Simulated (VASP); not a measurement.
OSZICAR of a VASP run on GaSb:

### OSZICAR
```
       N       E                     dE             d eps       ncg     rms          rms(c)
DAV:   1    -0.426070807391E+02   -0.42607E+02   -0.81061E-06  1424   0.336E-02    0.262E-03
DAV:   2    -0.426070804182E+02    0.32090E-06   -0.23387E-06   872   0.164E-02    0.901E-04
DAV:   3    -0.426070804143E+02    0.39017E-08   -0.65897E-07   736   0.618E-03    0.762E-04
DAV:   4    -0.426070804281E+02   -0.13755E-07   -0.32848E-07   656   0.771E-03
   1 F= -.42607080E+02 E0= -.42607080E+02  d E =-.242617E-10
```

Q: Which electronic solver shows in the log?

A: It is blocked Davidson (ALGO = Normal, or the opening steps of other solvers). The INCAR had ALGO = Normal.

Q: Can the final energy be trusted as converged?

A: The calculation finished and met its thresholds. It stopped with EDIFF = 1E-6, NELM = 100 (PBE GGA, plane waves, VASP's PBE PAW potentials (set 64)).

The cell is a thin slab with vacuum, built from GaSb (zinc blende): (110) face.
